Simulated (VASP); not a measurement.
ZnCl2 (space group I-42d): computed properties

Calculation: PBEsol GGA, VASP's PBE PAW potentials (set 64) (plane waves; VASP).

| Item | Result |
|---|---|
| space group | I-42d (122) |
| cell | a = b = 5.5767 Å, c = 9.8591 Å, α = β = γ = 90.00° |
| volume per atom | 25.55 Å³/atom |
| band gap (over mesh and band path) | 4.04 eV |
| smallest direct gap (over mesh and band path) | 4.04 eV |
| band-edge character without spin-orbit coupling | direct, Γ to Γ |
| band gap with spin-orbit coupling | 4.03 eV |
| density | 2.95 g/cm³ |
| mean ε∞ (independent particles) | 3.38 |

```xyz
6
Lattice="-2.7884 2.7884 4.9295 2.7884 -2.7884 4.9295 2.7884 2.7884 -4.9295" Properties=species:S:1:pos:R:3 pbc="T T T"
Zn     0.0000     2.7884     2.4648
Zn     0.0000     0.0000     0.0000
Cl     1.3942     1.2950    -1.2324
Cl     1.2950     4.1825     1.2324
Cl     1.3942     1.4934     3.6972
Cl     1.4934    -1.3942     6.1619
```

The structure comes from a computed database's ZnCl2 entry (I-42d); how it stands against other phases isn't given here. It was relaxed first. Symmetry was kept, so distortions that lower it aren't found.
